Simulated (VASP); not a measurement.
# A VASP study of MnS (Alabandite) (PBEsol + D3(BJ) + U): structure first, properties next, part 6 of 12

What structure does MnS (Alabandite) take at this level, and what are its properties? The start is a cell from a database of measured crystal structures.

VASP 6.6.1, plane waves and PAW; the level of theory is named at each step.

Still holding for the runs below: The magnetic order is the lowest of the few collinear ones that converged above; longer or canted patterns were not tried. The cell is doubled for it, so bands and modes from the zone boundary of the chemical cell fold onto Γ and the labels are those of the larger cell.

So far. Step 6 (Relaxing cell and atoms (PBEsol + D3(BJ) + U)): It ends with forces that vanish by symmetry and a pressure of 0.03 GPa. Step 7 (Second relaxation): It ends with forces that vanish by symmetry and a pressure of -0.09 GPa. The volume moved by under 0.01 %: the run met its threshold at the first step.

## Step 8: Density, ELF and potential (PBEsol + D3(BJ) + U)

Level of this step: PBEsol with D3(BJ), DFT+U (Mn d 3 eV), spin-polarised from an antiferromagnetic start; plane waves and PAW (Mn_pv, S) (VASP).

A single point on the relaxed cell gives a clean self-consistent state, with density, ELF and potential written out.

File INCAR:

```
SYSTEM = MnS
PREC = Accurate
ENCUT = 400
EDIFF = 1E-06
NELM = 100
ISMEAR = 0
SIGMA = 0.05
LREAL = .FALSE.
ALGO = Normal
GGA = PS
IVDW = 12
NBANDS = 27
ISPIN = 2
MAGMOM = 4.45 -4.45 0 0
LDAU = .TRUE.
LDAUTYPE = 2
LDAUL = 2 -1
LDAUU = 3 0
LDAUJ = 0 0
LDAUPRINT = 1
LASPH = .TRUE.
LMAXMIX = 4
LORBIT = 11
LWAVE = .FALSE.
LCHARG = .TRUE.
ISIF = 2
LELF = .TRUE.
LVHAR = .TRUE.
```

File POSCAR:

```
MnS
1.0
    0.0000000000      2.5462760484      2.5462760484
    2.5462760484      0.0000000000      2.5462760484
    5.0619267650      5.0619267650      0.0306253317
Mn S
2 2
Direct
    0.0000000000      0.0000000000      0.0000000000
    0.0000000000      0.0000000000      0.5000000000
    0.5000000000      0.5000000000      0.2500000000
    0.5000000000      0.5000000000      0.7500000000
```

File KPOINTS:

```
Automatic mesh
0
Gamma
9 9 9
0 0 0
```

PAW data sets: Mn_pv and S (PBE family, release 64).

On the command line:

```sh
$ mpirun -np 4 vasp_std
```

Output:

```text
[banner, memory and clock lines left out]
running    4 mpi-ranks, on    1 nodes
 distrk:  each k-point on    4 cores,    1 groups
 distr:  one band on    1 cores,    4 groups

 POSCAR found type information on POSCAR MnS
 POSCAR found :  2 types and       4 ions
 [... a notice as in an earlier step ...]

 LDA part: xc-table for (Slater+PW92), standard interpolation
|                                                                             |
|           W    W    AA    RRRRR   N    N  II  N    N   GGGG   !!!           |
|           W    W   A  A   R    R  NN   N  II  NN   N  G    G  !!!           |
|           W    W  A    A  R    R  N N  N  II  N N  N  G       !!!           |
|           W WW W  AAAAAA  RRRRR   N  N N  II  N  N N  G  GGG   !            |
|           WW  WW  A    A  R   R   N   NN  II  N   NN  G    G                |
|           W    W  A    A  R    R  N    N  II  N    N   GGGG   !!!           |
|                                                                             |
|     The number of bands has been changed from the values supplied in        |
|     The orbitals not found in the WAVECAR file will be initialized with     |
|     random numbers, which is usually adequate. For correlated               |
|     calculations, however, you should redo the groundstate calculation.     |
|     I found NBANDS = 27. Now, NBANDS = 28.                                  |
|                                                                             |

 POSCAR, INCAR and KPOINTS ok, starting setup
 FFT: planning ... GRIDC
 FFT: planning ... GRID_SOFT
 FFT: planning ... GRID
 WAVECAR not read
 entering main loop
       N       E                     dE             d eps       ncg     rms          rms(c)
DAV:   1     0.344233831797E+03    0.34423E+03   -0.18247E+04 10312   0.124E+03
DAV:   2    -0.328964011487E+01   -0.34752E+03   -0.33431E+03  9664   0.377E+02
DAV:   3    -0.276257983997E+02   -0.24336E+02   -0.23961E+02 11100   0.106E+02
DAV:   4    -0.282089416036E+02   -0.58314E+00   -0.58161E+00 11092   0.167E+01
DAV:   5    -0.282194499706E+02   -0.10508E-01   -0.10506E-01 11160   0.248E+00    0.168E+01
DAV:   6    -0.273665078766E+02    0.85294E+00   -0.15961E+01 10600   0.416E+01    0.164E+01
DAV:   7    -0.279874125465E+02   -0.62090E+00   -0.23094E+00  9996   0.124E+01    0.961E+00
DAV:   8    -0.280021436409E+02   -0.14731E-01   -0.26250E-01 11200   0.470E+00    0.491E+00
DAV:   9    -0.279995920232E+02    0.25516E-02   -0.33051E-02 10476   0.160E+00    0.499E-01
DAV:  10    -0.280036282210E+02   -0.40362E-02   -0.73276E-03 11788   0.116E+00    0.263E-01
DAV:  11    -0.280039208171E+02   -0.29260E-03   -0.13843E-03 11740   0.246E-01    0.156E-01
DAV:  12    -0.280039918806E+02   -0.71063E-04   -0.23443E-04 11360   0.892E-02    0.660E-02
DAV:  13    -0.280039988111E+02   -0.69305E-05   -0.15842E-05 10648   0.307E-02    0.268E-02
DAV:  14    -0.280040003851E+02   -0.15740E-05   -0.43570E-06 10480   0.121E-02    0.104E-02
DAV:  15    -0.280039998514E+02    0.53372E-06   -0.60000E-06 11504   0.125E-02
   1 F= -.29538252E+02 E0= -.29538252E+02  d E =-.341160E-29  mag=    -0.0000
```

Run time: 62 s. Hardware: 4 MPI ranks of Intel Xeon Platinum 8259CL at 2.50GHz (Skylake/Cascade Lake), shared host; peak memory 0.71 GiB; 3.1 min of CPU time.

From OUTCAR (step 8):

```text
   k-points           NKPTS =     85   k-points in BZ     NKDIM =     85   number of bands    NBANDS=     28

   NELECT =      38.0000    total number of electrons

atom =   1  type =  1  l = 2

 onsite density matrix

spin component  1

spin component  2

 occupancies and eigenvectors

  o =  0.0228  v =  0.0000  0.0000  0.0000  0.0000  0.0000 -0.8163 -0.4084  0.0194 -0.4080 -0.0000      0.0000  0.0000  0.0000  0.0000  0.0000  0.0000  0.0000  0.0000  0.0000  0.0000
  o =  0.0228  v =  0.0000  0.0000  0.0000  0.0000  0.0000 -0.0002  0.7069  0.0000 -0.7071  0.0194      0.0000  0.0000  0.0000  0.0000  0.0000  0.0000  0.0000  0.0000  0.0000  0.0000
  o =  0.0231  v =  0.0000  0.0000  0.0000  0.0000  0.0000  0.5774 -0.5774  0.0000 -0.5774  0.0000      0.0000  0.0000  0.0000  0.0000  0.0000  0.0000  0.0000  0.0000  0.0000  0.0000
  o =  0.1198  v =  0.0000  0.0000  0.0000  0.0000  0.0000  0.0000  0.0137  0.0000 -0.0137 -0.9998      0.0000  0.0000  0.0000  0.0000  0.0000  0.0000  0.0000  0.0000  0.0000  0.0000
  o =  0.1198  v =  0.0000  0.0000  0.0000  0.0000  0.0000 -0.0158 -0.0079 -0.9998 -0.0079 -0.0000      0.0000  0.0000  0.0000  0.0000  0.0000  0.0000  0.0000  0.0000  0.0000  0.0000
  o =  0.9220  v =  0.8130  0.4065  0.0918  0.4065  0.0000  0.0000  0.0000  0.0000  0.0000  0.0000      0.0000  0.0000  0.0000  0.0000  0.0000  0.0000  0.0000  0.0000  0.0000  0.0000
  o =  0.9220  v =  0.0000  0.7041  0.0000 -0.7041 -0.0918  0.0000  0.0000  0.0000  0.0000  0.0000      0.0000  0.0000  0.0000  0.0000  0.0000  0.0000  0.0000  0.0000  0.0000  0.0000
  o =  0.9227  v = -0.5774  0.5774  0.0000  0.5774 -0.0000  0.0000  0.0000  0.0000  0.0000  0.0000      0.0000  0.0000  0.0000  0.0000  0.0000  0.0000  0.0000  0.0000  0.0000  0.0000
  o =  0.9454  v =  0.0000  0.0649 -0.0000 -0.0649  0.9958  0.0000  0.0000  0.0000  0.0000  0.0000      0.0000  0.0000  0.0000  0.0000  0.0000  0.0000  0.0000  0.0000  0.0000  0.0000
  o =  0.9454  v =  0.0750  0.0375 -0.9958  0.0375 -0.0000  0.0000  0.0000  0.0000  0.0000  0.0000      0.0000  0.0000  0.0000  0.0000  0.0000  0.0000  0.0000  0.0000  0.0000  0.0000

atom =   2  type =  1  l = 2

 onsite density matrix

spin component  1

spin component  2

  0.9224 -0.0001 -0.0017 -0.0001 -0.0000
 -0.0001  0.9224 -0.0009  0.0001  0.0015
 -0.0017 -0.0009  0.9452 -0.0009  0.0000
 -0.0001  0.0001 -0.0009  0.9224 -0.0015
 -0.0000  0.0015  0.0000 -0.0015  0.9452

 occupancies and eigenvectors

  o =  0.0228  v = -0.8163 -0.4081  0.0194 -0.4082  0.0000  0.0000  0.0000  0.0000  0.0000  0.0000      0.0000  0.0000  0.0000  0.0000  0.0000  0.0000  0.0000  0.0000  0.0000  0.0000
  o =  0.0228  v =  0.0001  0.7070 -0.0000 -0.7069  0.0194  0.0000  0.0000  0.0000  0.0000  0.0000      0.0000  0.0000  0.0000  0.0000  0.0000  0.0000  0.0000  0.0000  0.0000  0.0000
  o =  0.0231  v = -0.5774  0.5774 -0.0000  0.5774  0.0000  0.0000  0.0000  0.0000  0.0000  0.0000      0.0000  0.0000  0.0000  0.0000  0.0000  0.0000  0.0000  0.0000  0.0000  0.0000
  o =  0.1198  v =  0.0000 -0.0137 -0.0000  0.0137  0.9998  0.0000  0.0000  0.0000  0.0000  0.0000      0.0000  0.0000  0.0000  0.0000  0.0000  0.0000  0.0000  0.0000  0.0000  0.0000
  o =  0.1198  v =  0.0158  0.0079  0.9998  0.0079  0.0000  0.0000  0.0000  0.0000  0.0000  0.0000      0.0000  0.0000  0.0000  0.0000  0.0000  0.0000  0.0000  0.0000  0.0000  0.0000
  o =  0.9220  v =  0.0000  0.0000  0.0000  0.0000  0.0000  0.8130  0.4065  0.0918  0.4065 -0.0000      0.0000  0.0000  0.0000  0.0000  0.0000  0.0000  0.0000  0.0000  0.0000  0.0000
  o =  0.9220  v =  0.0000  0.0000  0.0000  0.0000  0.0000 -0.0000  0.7041 -0.0000 -0.7041 -0.0918      0.0000  0.0000  0.0000  0.0000  0.0000  0.0000  0.0000  0.0000  0.0000  0.0000
  o =  0.9227  v =  0.0000  0.0000  0.0000  0.0000  0.0000  0.5774 -0.5774 -0.0000 -0.5774 -0.0000      0.0000  0.0000  0.0000  0.0000  0.0000  0.0000  0.0000  0.0000  0.0000  0.0000
  o =  0.9454  v =  0.0000  0.0000  0.0000  0.0000  0.0000 -0.0000  0.0649  0.0000 -0.0649  0.9958      0.0000  0.0000  0.0000  0.0000  0.0000  0.0000  0.0000  0.0000  0.0000  0.0000
  o =  0.9454  v =  0.0000  0.0000  0.0000  0.0000  0.0000 -0.0750 -0.0375  0.9958 -0.0375 -0.0000      0.0000  0.0000  0.0000  0.0000  0.0000  0.0000  0.0000  0.0000  0.0000  0.0000

 E-fermi :   7.1665

 spin component 1
 k-point     1 :       0.0000    0.0000    0.0000
  band No.  band energies     occupation
    ...
     15       5.6270      1.00000
     16       5.6270      1.00000
     17       5.7397      1.00000
     18       5.7397      1.00000
     19       5.8273      1.00000
     20       9.3325      0.00000
     21       9.3325      0.00000
     22       9.4431      0.00000
     23      10.1963      0.00000
     24      10.4104      0.00000
    ...

 k-point     2 :       0.1111    0.0000    0.0000
  band No.  band energies     occupation
    ...
     15       4.8070      1.00000
     16       5.0635      1.00000
     17       5.1295      1.00000
     18       6.1576      1.00000
     19       6.2457      1.00000
     20       9.1945      0.00000
     21       9.4768      0.00000
     22       9.4855      0.00000
     23      10.1807      0.00000
     24      10.2673      0.00000
    ...

 Edisp (eV)   -1.53425

  Total      -0.03587    -0.03587    -0.03587     0.00340    -0.00340    -0.00340
  in kB      -0.87832    -0.87832    -0.87832     0.08326    -0.08326    -0.08326
  external pressure =       -0.88 kB  Pullay stress =        0.00 kB

 POSITION                                       TOTAL-FORCE (eV/Angst)
 -----------------------------------------------------------------------------------
      0.00000      0.00000      0.00000        -0.000000     -0.000000     -0.000000
      2.53096      2.53096      0.01531         0.000000     -0.000000     -0.000000
      2.53862      2.53862      2.55393         0.000000      0.000000      0.000000
      5.06958      5.06958      2.56925        -0.000000     -0.000000     -0.000000
 -----------------------------------------------------------------------------------
    total drift:                                0.000000      0.000000     -0.000000

  FREE ENERGIE OF THE ION-ELECTRON SYSTEM (eV)
  ---------------------------------------------------
  free  energy   TOTEN  =       -29.5382518293 eV

  energy  without entropy=      -29.5382518293  energy(sigma->0) =      -29.53825183

[... 12 parts as in an earlier step ...]

[... 7 further parts left out ...]
```

With spin, VASP writes an ELF for each channel.

This step gave:

| Property | Result |
| --- | --- |
| bands | 28 |
| Fermi energy | 7.167 eV |
| pressure | -0.08783 GPa |

Valence electrons inside each PAW sphere by angular momentum. Sphere charges, by row:

```tsv
atom	s (e)	p (e)	d (e)	tot (e)
Mn1	0.232	6.196	4.946	11.37
Mn2	0.232	6.196	4.946	11.37
S3	1.316	2.449	0	3.765
S4	1.316	2.449	0	3.765
```

Spin density in the ac plane at fractional y = 0.000, with atoms of Mn within 0.2 Å of it.

Values in e/Å³, 24 rows by 14 columns, each cell a mean:
```
 5.4  4.9  2.7  0.7  0.2  0.1  0.0  0.0  0.0  0.0  0.1  0.3  1.2  3.2
 2.3  2.7  1.9  0.7  0.2  0.1  0.0  0.0  0.0  0.0  0.0  0.1  0.3  1.0
 0.4  0.6  0.6  0.3  0.2  0.1  0.0  0.0  0.0  0.0  0.0  0.0  0.1  0.2
 0.1  0.2  0.2  0.1  0.1  0.1  0.0  0.0  0.0  0.0  0.0  0.0  0.0  0.0
 0.0  0.0  0.0  0.0  0.0  0.0  0.0  0.0  0.0  0.0  0.0  0.0  0.0  0.0
 0.0  0.0  0.0  0.0  0.0  0.0  0.0  0.0  0.0  0.0  0.0  0.0  0.0  0.0
 0.0  0.0  0.0  0.0  0.0  0.0  0.0  0.0  0.0  0.0  0.0  0.0  0.0  0.0
 0.0  0.0  0.0  0.0  0.0  0.0  0.0  0.0  0.0  0.0 -0.1 -0.1 -0.1 -0.1
-0.2 -0.1  0.0  0.0  0.0  0.0  0.0  0.0  0.0 -0.1 -0.2 -0.3 -0.4 -0.4
-0.9 -0.4 -0.1  0.0  0.0  0.0  0.0  0.0  0.0 -0.1 -0.3 -0.8 -1.5 -1.6
-4.0 -2.1 -0.6 -0.1  0.0  0.0  0.0  0.0  0.0 -0.1 -0.3 -1.2 -3.1 -4.7
-6.6 -4.4 -1.7 -0.3 -0.1  0.0  0.0  0.0  0.0 -0.1 -0.2 -0.9 -2.9 -5.6
-5.4 -4.9 -2.7 -0.7 -0.2 -0.1  0.0  0.0  0.0  0.0 -0.1 -0.3 -1.2 -3.2
-2.3 -2.7 -1.9 -0.7 -0.2 -0.1  0.0  0.0  0.0  0.0  0.0 -0.1 -0.3 -1.0
-0.4 -0.6 -0.6 -0.3 -0.2 -0.1  0.0  0.0  0.0  0.0  0.0  0.0 -0.1 -0.2
-0.1 -0.2 -0.2 -0.1 -0.1 -0.1  0.0  0.0  0.0  0.0  0.0  0.0  0.0  0.0
 0.0  0.0  0.0  0.0  0.0  0.0  0.0  0.0  0.0  0.0  0.0  0.0  0.0  0.0
 0.0  0.0  0.0  0.0  0.0  0.0  0.0  0.0  0.0  0.0  0.0  0.0  0.0  0.0
 0.0  0.0  0.0  0.0  0.0  0.0  0.0  0.0  0.0  0.0  0.0  0.0  0.0  0.0
 0.0  0.0  0.0  0.0  0.0  0.0  0.0  0.0  0.0  0.0  0.1  0.1  0.1  0.1
 0.2  0.1  0.0  0.0  0.0  0.0  0.0  0.0  0.0  0.1  0.2  0.3  0.4  0.4
 0.9  0.4  0.1  0.0  0.0  0.0  0.0  0.0  0.0  0.1  0.3  0.8  1.5  1.6
 4.0  2.1  0.6  0.1  0.0  0.0  0.0  0.0  0.0  0.1  0.3  1.2  3.1  4.7
 6.6  4.4  1.7  0.3  0.1  0.0  0.0  0.0  0.0  0.1  0.2  0.9  2.9  5.6
```
Columns run along a (3.6 Å), rows up along c (7.2 Å). Atoms in or near the plane, at fractional coordinates: Mn at (0.00, 0.00), Mn at (0.00, 0.50).

Electrostatic potential energy in the ac plane at fractional y = 0.000, with atoms of Mn within 0.2 Å of it. With pseudopotentials it is smooth inside the atoms' cores, unlike the true potential.

Ten even steps from '0' (-51 eV) to '9' (2 eV), each cell a mean:
```
00147999999630
11146999999863
54457999999997
88788999999999
99999999999999
99999999999999
99999999999999
99999999999889
78999999987555
35899999986322
01489999986200
00258999997310
00147999999630
11146999999863
54457999999997
88788999999999
99999999999999
99999999999999
99999999999999
99999999999889
78999999987555
35899999986322
01489999986200
00258999997310
```
Columns run along a (3.6 Å; values clipped at the 3rd and 97th percentile), rows up along c (7.2 Å). Atoms in or near the plane, at fractional coordinates: Mn at (0.00, 0.00), Mn at (0.00, 0.50).

Valence density in the ac plane at fractional y = 0.000, with atoms of Mn within 0.2 Å of it. It is the smooth field of the valence electrons, not physical close to the nuclei.

Values in e/Å³, 24 rows by 14 columns, each cell a mean:
```
14 12  7  2  0  0  0  0  0  0  0  1  3  8
 6  7  5  2  0  0  0  0  0  0  0  0  1  3
 1  1  1  1  0  0  0  0  0  0  0  0  0  0
 0  0  0  0  0  0  0  0  0  0  0  0  0  0
 0  0  0  0  0  0  0  0  0  0  0  0  0  0
 0  0  0  0  0  0  0  0  0  0  0  0  0  0
 0  0  0  0  0  0  0  0  0  0  0  0  0  0
 0  0  0  0  0  0  0  0  0  0  0  0  0  0
 0  0  0  0  0  0  0  0  0  0  0  1  1  1
 2  1  0  0  0  0  0  0  0  0  1  2  4  4
10  6  2  0  0  0  0  0  0  0  1  3  8 12
16 11  5  1  0  0  0  0  0  0  0  2  8 14
14 12  7  2  0  0  0  0  0  0  0  1  3  8
 6  7  5  2  0  0  0  0  0  0  0  0  1  3
 1  1  1  1  0  0  0  0  0  0  0  0  0  0
 0  0  0  0  0  0  0  0  0  0  0  0  0  0
 0  0  0  0  0  0  0  0  0  0  0  0  0  0
 0  0  0  0  0  0  0  0  0  0  0  0  0  0
 0  0  0  0  0  0  0  0  0  0  0  0  0  0
 0  0  0  0  0  0  0  0  0  0  0  0  0  0
 0  0  0  0  0  0  0  0  0  0  0  1  1  1
 2  1  0  0  0  0  0  0  0  0  1  2  4  4
10  6  2  0  0  0  0  0  0  0  1  3  8 12
16 11  5  1  0  0  0  0  0  0  0  2  8 14
```
Columns run along a (3.6 Å), rows up along c (7.2 Å). Atoms in or near the plane, at fractional coordinates: Mn at (0.00, 0.00), Mn at (0.00, 0.50).

In this run the pressure is -0.09 GPa, small enough to go on.

(Continued in part 7 of 12.)

[Lines on the potential files, build, host, timing and source positions are cut from VASP's logs without a mark.]

[Logs are printed without paths, hosts, clocks, repeated set-up lines and the standing remarks that a program may print on its own settings, such as how far it seeks lower states.]

[Hosts, paths, dates, database ids (printed as entryN), source tags and the programs' standing remarks are cut or masked in the printed files.]

[A measured line is paired with the nearest computed mode of its activity, which favours agreement.]

[In band tables of VASP the shares of atoms and orbitals are scaled to a sum of 1 inside the atoms' spheres.]
